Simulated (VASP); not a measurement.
VASP runs on TiN (space group Fm-3m) share one base input (PBE GGA, plane waves, VASP's PBE PAW potentials (set 64)) and change the settings named in each case.

KPOINTS:
```
Automatic
0
G
 17 17 17
```

File POSCAR:
```
TiN
1
    0.0000000000     2.1414070000     2.1414070000
    2.1414070000     0.0000000000     2.1414070000
    2.1414070000     2.1414070000     0.0000000000
Ti N
1 1
Direct
  0.0000000000   0.0000000000   0.0000000000
  0.5000000000   0.5000000000   0.5000000000
```

### INCAR
```
SYSTEM  =  TiN
NELM  =  100
LASPH  =  .True.
LCHARG  =  .False.
ENCUT  =  400
PREC  =  Accurate
EDIFF  =  1E-6
LWAVE  =  .False.
LMAXMIX  =  4   ! l cut-off of mixed one-centre charges
ISMEAR  =  -1   ! Fermi-Dirac
SIGMA  =  0.05   ! width (eV)
ALGO  =  Normal   ! blocked Davidson
ISIF  =  2
LREAL  =  .False.   ! projection in real space or not
GGA  =  PE   ! PBE
```

POTCAR, in this order: Ti_sv N (PBE.64 set). Program: vasp_std.

| change | E(σ→0) (eV/atom) | pressure (GPa) | −TS (eV) |
|---|---|---|---|
| base run | -9.8109 | -10.43 | -0.0071 |
| GGA removed, POTCAR Ti_sv N (LDA.64 set) | -10.7851 | -24.70 | -0.0070 |
| KPOINTS 3×3×3 Γ-centred mesh | -9.7392 | -8.51 | -0.0307 |
| LDAU = .TRUE., LDAUJ = 0 0, LDAUL = 2 -1, LDAUTYPE = 2, LDAUU = 4.0 0 | -8.2715 | ? | ? |

Task: Some entries are withheld; supply them.

Result: 
- LDAU = .TRUE., LDAUJ = 0 0, LDAUL = 2 -1, LDAUTYPE = 2, LDAUU = 4.0 0, pressure (GPa): 0.94
- LDAU = .TRUE., LDAUJ = 0 0, LDAUL = 2 -1, LDAUTYPE = 2, LDAUU = 4.0 0, −TS (eV): -0.0069

Energies of different potentials or functionals have different zeros.  At 400 eV the pressure can carry a Pulay error.

Left out are runs that ran out of time, are held back, or changed the cell or the kind of run, fixed moments of cells without a moment, rows past the twelfth, gaps on odd meshes, pressures of charged cells and columns that move by less than the noise.

The structure comes from a computed database's TiN entry; how it stands against other phases isn't given here. The cell was not relaxed at this level, its lattice was scaled by up to 2.5 %. The electron count is odd and the run is not spin-polarised, which forces a metal.
